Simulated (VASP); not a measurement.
# LiW5 in VASP: relaxation of the atoms with PBE

Aim: the relaxation of the atoms of LiW5 with PBE.

Everything below comes from runs of VASP 6.6.1. Logs are shortened: lines on timing, memory, paths and dates and some standing lists are left out, and cuts for length are marked.

## 1. The cell of the first run

The cell holds a slab with vacuum, 6 atoms: a = 3.160 Å, b = 3.160 Å, c = 26.295 Å, α = 90.00°, β = 90.00°, γ = 90.00°.

## 2. Relaxation of the atoms, PBE

File INCAR:

```
PREC = Accurate
ENCUT = 520
EDIFF = 1E-7
ISMEAR = -1
SIGMA = 0.1
LREAL = F
LASPH = T
NELM = 60
ALGO = Normal
ISIF = 2
LWAVE = F
LCHARG = F
LDIPOL = T
IDIPOL = 3
DIPOL = 0.5 0.5 0.495
GGA = PE
IBRION = 2
NSW = 80
EDIFFG = -0.02
KPAR = 4
```

File KPOINTS:

```
regular mesh
0
Gamma
  10 10 1
```

File POSCAR:

```
LiW5
1.0
    3.1600000000      0.0000000000      0.0000000000
    0.0000000000      3.1600000000      0.0000000000
    0.0000000000      0.0000000000     26.2945174576
W Li
5 1
Selective dynamics
Direct
    0.0000000000      0.0000000000      0.3422766748  F F F
    0.5000000000      0.5000000000      0.4023652465  F F F
    0.0000000000      0.0000000000      0.4623374230  T T T
    0.5000000000      0.5000000000      0.5248322026  T T T
    0.0000000000      0.0000000000      0.5790518388  T T T
    0.5000000000      0.5000000000      0.6577233252  T T T
```

Potentials or basis: VASP PAW PBE potentials, release 64 (W_sv, Li_sv).

Started as:

```
> cat potpaw_PBE.64/W_sv/POTCAR potpaw_PBE.64/Li_sv/POTCAR > POTCAR
> mpirun -np 4 vasp_std > vasp.out
```

OUTCAR:

```text
PREC = Accurate
   ENCUT = 520
   EDIFF = 1E-7
   ISMEAR = -1
   LREAL = F
   LASPH = T
   NELM = 60
   ISIF = 2
   GGA = PE
   IBRION = 2
   NSW = 80
   EDIFFG = -0.02

 ion  position               nearest neighbor table
   1  0.000  0.000  0.342-   2 2.74   2 2.74   2 2.74   2 2.74   3 3.16
   2  0.500  0.500  0.402-   3 2.73   3 2.73   3 2.73   3 2.73   1 2.74   1 2.74   1 2.74   1 2.74
                             4 3.22
   3  0.000  0.000  0.462-   2 2.73   2 2.73   2 2.73   2 2.73   4 2.77   4 2.77   4 2.77   4 2.77
                             5 3.07   1 3.16
   4  0.500  0.500  0.525-   5 2.65   5 2.65   5 2.65   5 2.65   3 2.77   3 2.77   3 2.77   3 2.77
                             2 3.22
   5  0.000  0.000  0.579-   4 2.65   4 2.65   4 2.65   4 2.65   6 3.04   6 3.04   6 3.04   6 3.04
                             3 3.07
   6  0.500  0.500  0.658-   5 3.04   5 3.04   5 3.04   5 3.04

  LATTYP: Found a simple tetragonal cell.
 ALAT       =     3.1600000000
 C/A-ratio  =     8.3210498284

  Lattice vectors:

 A1 = (   3.1600000000,   0.0000000000,   0.0000000000)
 A2 = (   0.0000000000,   3.1600000000,   0.0000000000)
 A3 = (   0.0000000000,   0.0000000000,  26.2945174576)

Analysis of symmetry for initial positions (statically):
=====================================================================
 Subroutine PRICEL returns:
 Original cell was already a primitive cell.

 Routine SETGRP: Setting up the symmetry group for a
 simple tetragonal supercell.

 Subroutine GETGRP returns: Found  8 space group operations
 (whereof  8 operations were pure point group operations)
 out of a pool of 16 trial point group operations.

The static configuration has the point symmetry C_4v.

Analysis of symmetry for dynamics (positions and initial velocities):
=====================================================================
 Subroutine PRICEL returns:
 Original cell was already a primitive cell.

 Routine SETGRP: Setting up the symmetry group for a
 simple tetragonal supercell.

 Subroutine GETGRP returns: Found  8 space group operations
 (whereof  8 operations were pure point group operations)
 out of a pool of 16 trial point group operations.

The dynamic configuration has the point symmetry C_4v.

Analysis of constrained symmetry for selective dynamics:
=====================================================================
 Subroutine PRICEL returns:
 Original cell was already a primitive cell.

 Routine SETGRP: Setting up the symmetry group for a
[... 139 lines left out ...]
   LEPSILON=     F    determine dielectric tensor
   LRPA    =     F    only Hartree local field effects (RPA)
 conjugate gradient relaxation of ions
 non-spin polarized calculation
  energy-cutoff  :      520.00
  volume of cell :      262.57
 maximum number of plane-waves:      7168
 NGX is ok and might be reduce to    24
   NGX = 11   NGY = 11   NGZ = 97

--------------------------------------- Ionic step        1  -------------------------------------------

 number of electron      72.9999989 magnetization

 Free energy of the ion-electron system (eV)
  ---------------------------------------------------
  ext. energy  EPLUGINS =         0.00000000
  ---------------------------------------------------
  free energy    TOTEN  =       -62.39796525 eV

  energy without entropy =      -62.19698041  energy(sigma->0) =      -62.29747283

------------------------ aborting loop because EDIFF is reached ----------------------------------------

  FORCE on cell =-STRESS in cart. coord.  units (eV):
  Direction    XX          YY          ZZ          XY          YZ          ZX
  --------------------------------------------------------------------------------------
  -------------------------------------------------------------------------------------
  Total       -3.3238430     -3.3238430     -1.6086578      0.0000000      0.0000000      0.0000000
  in kB      -20.2820440    -20.2820440     -9.8160074      0.0000000      0.0000000      0.0000000
  external PRESSURE =     -16.7933651 kB  Pullay stress =       0.0000000 kB
[... 101 lines left out ...]
  FREE ENERGIE OF THE ION-ELECTRON SYSTEM (eV)
  ---------------------------------------------------
  free  energy   TOTEN  =       -62.4430613655 eV

  energy  without entropy=      -62.2510291699  energy(sigma->0) =      -62.34704527

 dipolmoment           0.000000      0.000000      0.023332 electrons x Angstroem

[... ionic steps 4 to 10 ...]

--------------------------------------- Ionic step       11  -------------------------------------------

 number of electron      72.9999991 magnetization

------------------------ aborting loop because EDIFF is reached ----------------------------------------
[... 75 lines left out ...]
--------------------------------------- Ionic step       13  -------------------------------------------

 number of electron      72.9999991 magnetization

 dipolmoment           0.000000      0.000000     -0.062283 electrons x Angstroem

 Free energy of the ion-electron system (eV)
  ---------------------------------------------------
  ext. energy  EPLUGINS =         0.00000000
  ---------------------------------------------------
  free energy    TOTEN  =       -62.47949732 eV

  energy without entropy =      -62.28830681  energy(sigma->0) =      -62.38390207

 E-fermi :   1.1793     XC(G=0):  -5.4440

 val. band max:        1.1729465412   @ k =   0.5000   0.1000   0.0000
 cond. band min:       1.1810656355   @ k =   0.4000   0.1000   0.0000
 fundamental gap:      0.0081190942
 Fermi energy:         1.1792605185

 k-point     1 :       0.0000    0.0000    0.0000
  band No.  band energies     occupation
      1     -72.8997      2.00000
      2     -72.8385      2.00000
      3     -72.6467      2.00000
      4     -72.5780      2.00000
      5     -72.4135      2.00000
      6     -44.6397      2.00000
[... 955 lines left out ...]
     42       3.9255      0.00000
     43       4.4405      0.00000

------------------------ aborting loop because EDIFF is reached ----------------------------------------

 vacuum level on the upper side and lower side of the slab       (xc-potential included)        -0.557         0.549

  FORCE on cell =-STRESS in cart. coord.  units (eV):
  Direction    XX          YY          ZZ          XY          YZ          ZX
  --------------------------------------------------------------------------------------
  -------------------------------------------------------------------------------------
  Total       -3.9018069     -3.9018069     -2.0485393      0.0000000      0.0000000      0.0000000
  in kB      -23.8087714    -23.8087714    -12.5001583      0.0000000      0.0000000      0.0000000
  external PRESSURE =     -20.0392337 kB  Pullay stress =       0.0000000 kB
[... 21 lines left out ...]
  FREE ENERGIE OF THE ION-ELECTRON SYSTEM (eV)
  ---------------------------------------------------
  free  energy   TOTEN  =       -62.4794973246 eV

  energy  without entropy=      -62.2883068059  energy(sigma->0) =      -62.38390207

 reached required accuracy - stopping structural energy minimisation

 vacuum level on the upper side and lower side of the slab         4.279         5.408
```

Wall time 15 min (4 MPI ranks of Intel Xeon Platinum 8259CL at 2.50GHz (Skylake/Cascade Lake), shared host); peak memory 0.45 GiB.

Results:

```yaml
Free_energy: -62.4795 eV
Energy_gained_by_relaxing: 13.6 meV/atom
Ionic_steps: 13
Band_gap_on_the_k_mesh: zero (an odd number of electrons rules out a gap without spin polarisation)
```

The path:
```
step  energy change (eV)  largest force on free atoms (eV/Å)  pressure (GPa)
   1              0.0000                              1.0601           -1.68
   2             -0.0445                              0.3258           -2.24
   3             -0.0451                              0.3581           -2.31
   4             -0.0559                              0.2698           -2.40
   5             -0.0717                              0.1339           -2.64
   6             -0.0719                              0.1552           -2.66
   7             -0.0742                              0.1092           -2.54
   8             -0.0743                              0.1504           -2.52
   9             -0.0767                              0.1264           -2.43
  10             -0.0810                              0.0512           -2.15
  11             -0.0815                              0.0429           -2.02
  12             -0.0813                              0.0697           -1.98
  13             -0.0815                              0.0054           -2.00
```

Final structure:
```cif
data_structure
_symmetry_space_group_name_H-M 'P 1'
_symmetry_Int_Tables_number 1
_cell_length_a 3.1600
_cell_length_b 3.1600
_cell_length_c 26.2945
_cell_angle_alpha 90.000
_cell_angle_beta 90.000
_cell_angle_gamma 90.000
_cell_volume 262.57
loop_
_atom_site_label
_atom_site_type_symbol
_atom_site_fract_x
_atom_site_fract_y
_atom_site_fract_z
_atom_site_occupancy
W1 W 0.00000 0.00000 0.34228 1
W2 W 0.50000 0.50000 0.40237 1
W3 W 0.00000 0.00000 0.46304 1
W4 W 0.50000 0.50000 0.52457 1
W5 W 0.00000 0.00000 0.58131 1
Li1 Li 0.50000 0.50000 0.64987 1
```

Levels at points of the mesh, in eV from the Fermi level:
```
           k point  band 34  band 35  band 36  band 37  band 38  band 39  band 40  band 41
(0.00, 0.00, 0.00)    -0.60    -0.60    -0.29    -0.10     0.19     0.19     0.31     1.51
(0.50, 0.00, 0.00)    -1.26    -0.31     0.01     0.08     0.33     0.94     1.21     1.55
(0.50, 0.50, 0.00)    -0.97     1.04     1.04     1.77     1.95     2.20     2.20     2.74
```

Caveat: the cutoff is under 1.25 times the usual one of these potentials, so pressure, stress and relaxed cells hold a basis-set (Pulay) error; spin-orbit coupling is left out, which moves the levels of the heavy elements.
